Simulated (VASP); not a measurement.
# SnPd (P4/mmm) in VASP: single point with r2SCAN

Aim: the single point of SnPd with r2SCAN.

Everything below comes from runs of VASP 6.6.1. Logs are shortened: lines on timing, memory, paths and dates and some standing lists are left out, and cuts for length are marked.

## (1) The cell of the first run

The structure is tetragonal, space group P4/mmm (No. 123). The conventional cell has a = 3.002 Å, b = 3.002 Å, c = 3.658 Å, α = 90.00°, β = 90.00°, γ = 90.00°. Sn (site symmetry 4/mmm) has 8 Pd at 2.80 Å and 6 Sn at 3.00 to 3.66 Å within 3.7 Å. Within 3.7 Å of Pd (site symmetry 4/mmm) lie 8 Sn at 2.80 Å and 6 Pd at 3.00 to 3.66 Å.

## (2) Single point, r2SCAN

POSCAR reads:

```
SnPd
1.0
    4.2452840000      0.0000000000      0.0000000000
    0.0000000000      4.2452840000      0.0000000000
    0.0000000000      0.0000000000      3.6577800000
Sn Pd
2 2
Direct
    0.0000000000      0.0000000000      0.0000000000
    0.5000000000      0.5000000000      0.0000000000
    0.0000000000      0.5000000000      0.5000000000
    0.5000000000      0.0000000000      0.5000000000
```

INCAR.step1 reads:

```
PREC = Accurate ; ENCUT = 520
ISMEAR = 0 ; SIGMA = 0.0492
LREAL = F ; LASPH = T
NELM = 100 ; NBANDS = 32
GGA = PE ; ALGO = Normal
EDIFF = 1E-4 ; LWAVE = T
LCHARG = F
```

INCAR.step2 reads:

```
PREC = Accurate ; ENCUT = 520
EDIFF = 1E-7 ; ISMEAR = 0
SIGMA = 0.0492 ; LREAL = F
LASPH = T ; NELM = 100
ALGO = Normal ; ISIF = 2
LWAVE = F ; LCHARG = F
METAGGA = R2SCAN ; LMIXTAU = T
NBANDS = 32 ; ISTART = 1
```

KPOINTS reads:

```
Automatic mesh
0
Gamma
  8 8 9
```

Potentials or basis: VASP PAW PBE potentials, release 64 (Sn_d, Pd).

Command:

```console
$ cat potpaw_PBE.64/Sn_d/POTCAR potpaw_PBE.64/Pd/POTCAR > POTCAR
$ cp INCAR.step1 INCAR
$ mpirun -np 1 vasp_std > vasp.out
$ cp INCAR.step2 INCAR
$ mpirun -np 1 vasp_std > vasp.out
```

OUTCAR:

```text
PREC = Accurate
   ENCUT = 520
   EDIFF = 1E-7
   ISMEAR = 0
   LREAL = F
   LASPH = T
   NELM = 100
   ISIF = 2
   METAGGA = R2SCAN
   ISTART = 1

 ion  position               nearest neighbor table
   1  0.000  0.000  0.000-   3 2.80   4 2.80   3 2.80   4 2.80   3 2.80   3 2.80   4 2.80   4 2.80
                             2 3.00   2 3.00   2 3.00   2 3.00
   2  0.500  0.500  0.000-   3 2.80   4 2.80   3 2.80   4 2.80   4 2.80   4 2.80   3 2.80   3 2.80
                             1 3.00   1 3.00   1 3.00   1 3.00
   3  0.000  0.500  0.500-   1 2.80   2 2.80   1 2.80   2 2.80   1 2.80   1 2.80   2 2.80   2 2.80
                             4 3.00   4 3.00   4 3.00   4 3.00
   4  0.500  0.000  0.500-   1 2.80   2 2.80   1 2.80   2 2.80   2 2.80   2 2.80   1 2.80   1 2.80
                             3 3.00   3 3.00   3 3.00   3 3.00

  LATTYP: Found a simple tetragonal cell.
 ALAT       =     4.2452840000
 C/A-ratio  =     0.8616102009

  Lattice vectors:

 A1 = (   4.2452840000,   0.0000000000,   0.0000000000)
 A2 = (   0.0000000000,   4.2452840000,   0.0000000000)
 A3 = (   0.0000000000,   0.0000000000,   3.6577800000)

Analysis of symmetry for initial positions (statically):
=====================================================================
 Subroutine PRICEL returns following result:

  LATTYP: Found a simple tetragonal cell.
 ALAT       =     3.0018691045
 C/A-ratio  =     1.2185008316

  Lattice vectors:

 A1 = (   2.1226420000,  -2.1226420000,   0.0000000000)
 A2 = (   2.1226420000,   2.1226420000,   0.0000000000)
 A3 = (   0.0000000000,   0.0000000000,   3.6577800000)

   2 primitive cells build up your supercell.

 Routine SETGRP: Setting up the symmetry group for a
 simple tetragonal supercell.

 Subroutine GETGRP returns: Found 16 space group operations
 (whereof 16 operations were pure point group operations)
 out of a pool of 16 trial point group operations.

The static configuration has the point symmetry D_4h.

Analysis of symmetry for dynamics (positions and initial velocities):
=====================================================================
 Subroutine PRICEL returns following result:

  LATTYP: Found a simple tetragonal cell.
 ALAT       =     3.0018691045
 C/A-ratio  =     1.2185008316

  Lattice vectors:

 A1 = (   2.1226420000,  -2.1226420000,   0.0000000000)
 A2 = (   2.1226420000,   2.1226420000,   0.0000000000)
 A3 = (   0.0000000000,   0.0000000000,   3.6577800000)

   2 primitive cells build up your supercell.

 Routine SETGRP: Setting up the symmetry group for a
 simple tetragonal supercell.

 Subroutine GETGRP returns: Found 16 space group operations
 (whereof 16 operations were pure point group operations)
 out of a pool of 16 trial point group operations.

The dynamic configuration has the point symmetry D_4h.

 Subroutine INISYM returns: Found 16 space group operations
 (whereof 16 operations are pure point group operations),
 and found     2 'primitive' translations

----------------------------------------------------------------------------------------

                                     Primitive cell

  volume of cell :      32.9611

  direct lattice vectors                    reciprocal lattice vectors
     2.122642000 -2.122642000  0.000000000     0.235555501 -0.235555501  0.000000000
     2.122642000  2.122642000  0.000000000     0.235555501  0.235555501  0.000000000
     0.000000000  0.000000000  3.657780000     0.000000000  0.000000000  0.273389870

  length of vectors
     3.001869104  3.001869104  3.657780000     0.333125784  0.333125784  0.273389870

  position of ions in fractional coordinates (direct lattice)
     0.000000000  0.000000000  0.000000000
     0.500000000  0.500000000  0.500000000

  ion indices of the primitive-cell ions
   primitive index   ion index
                 1           1
                 2           3

----------------------------------------------------------------------------------------

 KPOINTS: Automatic mesh

Automatic generation of k-mesh.
 Grid dimensions read from file:
 generate k-points for:    8    8    9

 Generating k-lattice:

  Cartesian coordinates                     Fractional coordinates (reciprocal lattice)
     0.029444438  0.000000000  0.000000000     0.125000000  0.000000000  0.000000000
     0.000000000  0.029444438  0.000000000     0.000000000  0.125000000  0.000000000
     0.000000000  0.000000000  0.030376652     0.000000000  0.000000000  0.111111111

  Length of vectors
     0.029444438  0.029444438  0.030376652

  Shift w.r.t. Gamma in fractional coordinates (k-lattice)
     0.000000000  0.000000000  0.000000000

 Subroutine IBZKPT returns following result:
 ===========================================

 Found     75 irreducible k-points:

 Following reciprocal coordinates:
            Coordinates               Weight
  0.000000  0.000000  0.000000      1.000000
  0.125000  0.000000  0.000000      4.000000
  0.250000  0.000000  0.000000      4.000000
  0.375000  0.000000  0.000000      4.000000
  0.500000  0.000000  0.000000      2.000000
  0.125000  0.125000  0.000000      4.000000
[... 16 lines left out ...]
  0.375000  0.125000  0.111111     16.000000
  0.500000  0.125000  0.111111      8.000000
 [... further k-points ...]
   k-points           NKPTS =     75   k-points in BZ     NKDIM =     75   number of bands    NBANDS=     32
   number of dos      NEDOS =    301   number of ions     NIONS =      4
   total plane-waves  NPLWV =  28672
   dimension x,y,z NGX =    32 NGY =   32 NGZ =   28
   dimension x,y,z NGXF=    64 NGYF=   64 NGZF=   56
   ions per type =               2   2
   NGX,Y,Z   is equivalent  to a cutoff of  12.53, 12.53, 12.73 a.u.
   NGXF,Y,Z  is equivalent  to a cutoff of  25.06, 25.06, 25.45 a.u.
 SYSTEM =  unknown system
   PREC   = accura    normal or accurate (medium, high low for compatibility)
   ISTART =      1    job   : 0-new  1-cont  2-samecut
   ICHARG =      0    charge: 1-file 2-atom 10-const
   ISPIN  =      1    spin polarized calculation?
   LNONCOLLINEAR =      F non collinear calculations
   LSORBIT =      F    spin-orbit coupling
   LASPH  =      T    aspherical Exc in radial PAW
   ENCUT  =  520.0 eV  38.22 Ry    6.18 a.u.   7.89  7.89  6.80*2*pi/ulx,y,z
   NELM   =    100;   NELMIN=  2; NELMDL=  0     # of ELM steps
   EDIFF  = 0.1E-06   stopping-criterion for ELM
   LREAL  =      F    real-space projection
   EDIFFG = 0.1E-05   stopping-criterion for IOM
   NSW    =      0    number of steps for IOM
   IBRION =     -1    ionic relax: 0-MD 1-quasi-New 2-CG
   NFREE  =      0    steps in history (QN), initial steepest desc. (CG)
   ISIF   =      2    stress and relaxation
   ISYM   =      2    0-nonsym 1-usesym 2-fastsym
   POTIM  = 0.5000    time-step for ionic-motion
   TEBEG  =    0.0;   TEEND  =   0.0 temperature during run
   PSTRESS=    0.0 pullay stress
   NELECT =      48.0000    total number of electrons
   NUPDOWN=      -1.0000    fix difference up-down
   EMIN   =  10.00;   EMAX   =-10.00  energy-range for DOS
   EFERMI =   0.00;   METHOD = LEGACY
   ISMEAR =     0;   SIGMA  =   0.05  broadening in eV -4-tet -1-fermi 0-gaus
   EFERMI_NEDOS =   21; number of points for ismear=-14 and -15
   IALGO  =     38    algorithm
   IMIX   =      4    mixing-type and parameters
     AMIX     =   0.40;   BMIX     =  1.00
     AMIX_MAG =   1.60;   BMIX_MAG =  1.00
  volume/ion in A,a.u.               =      16.48       111.22
  Fermi-wavevector in a.u.,A,eV,Ry     =   1.472804  2.783196 29.513090  2.169151
  Thomas-Fermi vector in A             =   2.587774
   LORBIT       =      0    0 simple, 1 ext, 2 COOP (PROOUT), +10 PAW based schemes
   METAGGA = R2SCAN    functional components
   LHFCALC =     F    Hartree Fock is set to
   AEXX    =    0.0000 exact exchange contribution
   IVDW    =     0    specifies the selected vdW correction
   LEPSILON=     F    determine dielectric tensor
   LRPA    =     F    only Hartree local field effects (RPA)
 non-spin polarized calculation
 Gauss-broadening in eV      SIGMA  =   0.05
  energy-cutoff  :      520.00
  volume of cell :       65.92
 maximum number of plane-waves:      1794
 NGX is ok and might be reduce to    32
   NGX = 15   NGY = 15   NGZ = 13

 number of electron      48.0000004 magnetization

 Free energy of the ion-electron system (eV)
  ---------------------------------------------------
  ext. energy  EPLUGINS =         0.00000000
  ---------------------------------------------------
  free energy    TOTEN  =       -95.99647124 eV

  energy without entropy =      -95.99402438  energy(sigma->0) =      -95.99524781

 E-fermi :  12.6849     XC(G=0): -13.8785

 val. band max:       12.6736262064   @ k =   0.2500   0.1250   0.1111
 cond. band min:      12.7281412284   @ k =   0.3750   0.1250   0.4444
 fundamental gap:      0.0545150220
 Fermi energy:        12.6848809292

 k-point     1 :       0.0000    0.0000    0.0000
  band No.  band energies     occupation
      1     -10.4800      2.00000
      2     -10.3368      2.00000
      3     -10.2573      2.00000
      4     -10.1922      2.00000
      5     -10.1922      2.00000
      6     -10.0304      2.00000
[... 24 lines left out ...]
     31      21.7177      0.00000
     32      21.7177      0.00000

 k-point     2 :       0.1250    0.0000    0.0000
  band No.  band energies     occupation
      1     -10.4566      2.00000
      2     -10.3208      2.00000
      3     -10.2460      2.00000
      4     -10.1860      2.00000
      5     -10.1841      2.00000
      6     -10.0365      2.00000
[... 24 lines left out ...]
     31      21.3144      0.00000
     32      21.9774      0.00000

 k-point     3 :       0.2500    0.0000    0.0000
  band No.  band energies     occupation
      1     -10.3890      2.00000
      2     -10.2764      2.00000
      3     -10.2148      2.00000
      4     -10.1683      2.00000
      5     -10.1617      2.00000
      6     -10.0538      2.00000
[... 24 lines left out ...]
     31      20.6165      0.00000
     32      22.7183      0.00000

 k-point     4 :       0.3750    0.0000    0.0000
  band No.  band energies     occupation
      1     -10.2852      2.00000
      2     -10.2129      2.00000
      3     -10.1707      2.00000
      4     -10.1419      2.00000
      5     -10.1305      2.00000
      6     -10.0799      2.00000
[... 654 lines left out ...]
     31      20.2675      0.00000
     32      21.4413      0.00000

 k-point    23 :       0.3750    0.1250    0.1111
  band No.  band energies     occupation
      1     -10.3032      2.00000
      2     -10.2045      2.00000
      3     -10.1664      2.00000
      4     -10.1295      2.00000
      5     -10.1172      2.00000
      6     -10.1105      2.00000
[... 24 lines left out ...]
     31      21.0080      0.00000
     32      21.6441      0.00000

 k-point    24 :       0.5000    0.1250    0.1111
  band No.  band energies     occupation
      1     -10.2076      2.00000
      2     -10.2076      2.00000
      3     -10.1434      2.00000
      4     -10.1434      2.00000
      5     -10.1358      2.00000
      6     -10.1358      2.00000
[... 24 lines left out ...]
     31      21.8337      0.00000
     32      21.8337      0.00000

 [... further k-points ...]
[... 5 lines left out ...]
  --------------------------------------------------------------------------------------
  -------------------------------------------------------------------------------------
  Total        8.0817330      8.0817330      6.7368898      0.0000000      0.0000000      0.0000000
  in kB      196.4192296    196.4192296    163.7340284      0.0000000      0.0000000      0.0000000
  external PRESSURE =     185.5241626 kB  Pullay stress =       0.0000000 kB

 VOLUME and BASIS-vectors are now :
 -----------------------------------------------------------------------------
  energy-cutoff  :      520.00
  volume of cell :       65.92
      direct lattice vectors                 reciprocal lattice vectors
     4.245284000  0.000000000  0.000000000     0.235555501  0.000000000  0.000000000
     0.000000000  4.245284000  0.000000000     0.000000000  0.235555501  0.000000000
     0.000000000  0.000000000  3.657780000     0.000000000  0.000000000  0.273389870

 POSITION                                       TOTAL-FORCE (eV/Angst)
 -----------------------------------------------------------------------------------
      0.00000      0.00000      0.00000         0.000000      0.000000     -0.000000
      2.12264      2.12264      0.00000        -0.000000     -0.000000      0.000000
      0.00000      2.12264      1.82889         0.000000      0.000000      0.000000
      2.12264      0.00000      1.82889         0.000000      0.000000     -0.000000
 -----------------------------------------------------------------------------------
    total drift:                                0.000000     -0.000000     -0.000000

  FREE ENERGIE OF THE ION-ELECTRON SYSTEM (eV)
  ---------------------------------------------------
  free  energy   TOTEN  =       -95.9964712437 eV

  energy  without entropy=      -95.9940243831  energy(sigma->0) =      -95.99524781
```

It took 6.3 min on 1 thread of Intel Xeon Platinum 8259CL at 2.50GHz (Skylake/Cascade Lake), shared host; peak memory 0.27 GiB.

What came out:

```
Free energy            : -95.9965 eV
Pressure               : 18.6 GPa
Band gap on the k mesh : zero (bands 24 and 25 overlap by 2.53 eV)
```

Stress tensor (GPa, compression positive):
```
19.64  0.00  0.00
 0.00 19.64  0.00
 0.00  0.00 16.37
```

Caveat: the cell stands under pressure; the PAW data sets were made with another functional, which shifts forces and pressure a little; spin-orbit coupling is left out, which moves the levels of the heavy elements.

The gap in the log of VASP goes by the Fermi energy; the results here count the filled bands.